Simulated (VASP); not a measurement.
Here is the system:

```
CELL_PARAMETERS angstrom
      1.54325     0.89099     5.69544
     -1.54325     0.89099     5.69544
      0.00000    -1.78199     5.69544
ATOMIC_POSITIONS crystal
  Cu 0.00000 0.00000 0.00000
  Rh 0.50000 0.50000 0.50000
  O  0.89265 0.89265 0.89265
  O  0.10735 0.10735 0.10735
```

All values below come from r2SCAN meta-GGA, VASP's PBE PAW potentials (set 64) (plane waves; VASP). Numerical set-up: 520 eV cut-off, 9×9×9 Γ-centred mesh, tetrahedra with Blöchl corrections, potentials Cu Rh_pv O.

Problem. Estimate the energy per atom (σ→0), band gap (over mesh and band path) with the smallest direct gap where there is one.

Solution. 
| Property | Result |
|---|---|
| band gap (over mesh and band path) | 1.00 eV |
| smallest direct gap (over mesh and band path) | 1.48 eV |
| energy per atom (σ→0) | -12.537 eV/atom |

Only differences to runs with the same potentials and settings are physical.

The structure comes from a computed database's CuRhO2 entry (R-3m); how it stands against other phases isn't given here. It was relaxed first.
